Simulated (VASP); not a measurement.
A convergence study with VASP on Os (space group no. 194 when undisturbed): a few settings are varied, all else stays as given below, so the limit is that of these other settings. One atom is moved off its site, so that forces are finite.

```
Os
1.0
    1.35817    -2.35243     0.00000
    1.35817     2.35243     0.00000
    0.00000     0.00000     4.29840
Os
2
Direct
  0.33333   0.66667   0.26163
  0.66667   0.33333   0.75000
```

Level of theory: PBE GGA, VASP's PBE PAW potentials (set 64) (plane waves; VASP 6.6.1). The last row used: 300 eV cut-off, 22×22×12 Γ-centred mesh shifted by (0.5, 0.5, 0.5), Fermi-Dirac smearing of 0.10 eV, potentials Os.

```csv
setting,E (eV/atom),pressure (GPa),largest force (eV/Å),irreducible k-points
2×2×2 mesh,-11.1488,19.92,0.051,3
3×3×2 mesh,-11.2097,16.05,0.733,6
4×4×2 mesh,-11.1174,18.36,0.792,10
4×4×3 mesh,-11.3016,14.38,1.118,16
5×5×3 mesh,-11.2217,15.90,0.843,24
6×6×3 mesh,-11.2757,14.81,1.056,33
7×7×4 mesh,-11.2123,15.87,1.024,56
8×8×5 mesh,-11.1869,16.41,0.895,92
9×9×5 mesh,-11.1857,16.53,0.907,115
10×10×6 mesh,-11.2128,15.94,0.967,165
11×11×6 mesh,-11.2106,15.99,0.948,198
12×12×7 mesh,-11.2013,16.16,0.943,276
13×13×7 mesh,-11.2038,16.11,0.967,322
15×15×8 mesh,-11.2032,16.08,0.941,480
16×16×9 mesh,-11.2028,16.15,0.951,616
18×18×10 mesh,-11.2043,16.09,0.947,855
20×20×11 mesh,-11.2043,16.09,___,1160
22×22×12 mesh,-11.2032,16.12,0.949,1518
```

Problem. Complete the blank.

Solution. 
- 20×20×11 mesh, largest force (eV/Å): 0.954

Left out are rungs that failed or repeat a setting and relaxations that didn't move; long series are thinned to 24 rows.

The structure is a typed Os crystal (space group no. 194). The cell was not relaxed at this level, and one atom is moved off its ideal site.
